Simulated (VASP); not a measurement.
Level of theory: AM05 GGA, VASP's PBE PAW potentials (set 64) (plane waves; VASP 6.6.1).

A VASP calculation is set up with these files.

**INCAR**
```
! general
SYSTEM   =  Mg2Sn
PREC     =  Accurate
ENCUT    =  520
LREAL    =  .False.
LASPH    =  .True.
ICHARG   =  11

! electronic loop
EDIFF    =  1E-7
NELM     =  100
ALGO     =  Normal
LMAXMIX  =  4

! smearing
ISMEAR   =  0
SIGMA    =  0.05

! functional
GGA      =  AM

! output
LWAVE    =  .False.
LCHARG   =  .False.
LORBIT   =  11
```

### POSCAR
```
Mg2Sn
1
    0.0000000000     3.3800000000     3.3800000000
    3.3800000000     0.0000000000     3.3800000000
    3.3800000000     3.3800000000     0.0000000000
Mg Sn
2 1
Direct
  0.2500000000   0.2500000000   0.2500000000
  0.7500000000   0.7500000000   0.7500000000
  0.0000000000   0.0000000000   0.0000000000
```

**KPOINTS**
```
k-points along high-symmetry lines
15
Line-mode
Reciprocal
  0.000000   0.000000   0.000000 ! GAMMA
  0.500000   0.000000   0.500000 ! X

  0.500000   0.000000   0.500000 ! X
  0.625000   0.250000   0.625000 ! U

  0.375000   0.375000   0.750000 ! K
  0.000000   0.000000   0.000000 ! GAMMA

  0.000000   0.000000   0.000000 ! GAMMA
  0.500000   0.500000   0.500000 ! L

  0.500000   0.500000   0.500000 ! L
  0.500000   0.250000   0.750000 ! W

  0.500000   0.250000   0.750000 ! W
  0.500000   0.000000   0.500000 ! X
```

POTCAR, in this order: Mg Sn_d (PBE.64 set). Program: vasp_std. Read from the step before: CHGCAR.

Output of the run:

File OSZICAR:
```
       N       E                     dE             d eps       ncg     rms          rms(c)
DAV:   1     0.879958448066E+02    0.87996E+02   -0.85229E+03  2345   0.143E+03
DAV:   2     0.110478897824E+00   -0.87885E+02   -0.85741E+02  2380   0.308E+02
DAV:   3    -0.630033083742E+01   -0.64108E+01   -0.62458E+01  3052   0.819E+01
DAV:   4    -0.646346426928E+01   -0.16313E+00   -0.16231E+00  2811   0.138E+01
DAV:   5    -0.646952505479E+01   -0.60608E-02   -0.60592E-02  3284   0.245E+00
DAV:   6    -0.646974246884E+01   -0.21741E-03   -0.21741E-03  3113   0.367E-01
DAV:   7    -0.646974483036E+01   -0.23615E-05   -0.23611E-05  3320   0.403E-02
DAV:   8    -0.646974486816E+01   -0.37805E-07   -0.38193E-07  2828   0.508E-03
   1 F= -.64697449E+01 E0= -.64667884E+01  d E =-.591284E-02
```

OUTCAR:
```
 val. band max:        4.2027997157   @ k =   0.5268   0.0536   0.5268

 cond. band min:       4.2238429611   @ k =   0.0357   0.0357   0.0357



 k-point     1 :       0.0000    0.0000    0.0000
  band No.  band energies     occupation
      1     -16.6919      2.00000
      2     -16.6919      2.00000
      3     -16.6919      2.00000
      4     -16.6538      2.00000
      5     -16.6538      2.00000
      6      -4.8832      2.00000
      7       4.2425      0.53484
      8       4.2425      0.53482
      9       4.2425      0.53482
     10       5.6122      0.00000
     11       6.3728      0.00000
     12       6.3728      0.00000
     13       6.3728      0.00000

 k-point     2 :       0.0357    0.0000    0.0357
  band No.  band energies     occupation
      1     -16.6920      2.00000
      2     -16.6918      2.00000
      3     -16.6918      2.00000
      4     -16.6539      2.00000
      5     -16.6538      2.00000
      6      -4.8693      2.00000
      7       4.0815      1.99992
      8       4.1762      1.79041
      9       4.1762      1.79040
     10       5.7819      0.00000
     11       6.2947      0.00000
     12       6.4606      0.00000
     13       6.4606      0.00000

 k-point     3 :       0.0714    0.0000    0.0714
  band No.  band energies     occupation
      1     -16.6921      2.00000
      2     -16.6916      2.00000
      3     -16.6916      2.00000
      4     -16.6539      2.00000
      5     -16.6537      2.00000
      6      -4.8278      2.00000
      7       3.7289      2.00000
      8       4.0048      2.00000
      9       4.0048      2.00000
     10       6.0987      0.00000
     11       6.1527      0.00000
     12       6.6961      0.00000
     13       6.6961      0.00000

 k-point     4 :       0.1071    0.0000    0.1071
  band No.  band energies     occupation
      1     -16.6923      2.00000
      2     -16.6912      2.00000
      3     -16.6912      2.00000
      4     -16.6541      2.00000
...
```

The density is held fixed in this step, so its total energy and stress have no physical meaning. Unless said otherwise, spin-orbit coupling is left out, though it shifts the bands of the heavy elements here.

The compound is Mg2Sn in the antifluorite structure. The cell was not relaxed at this level.
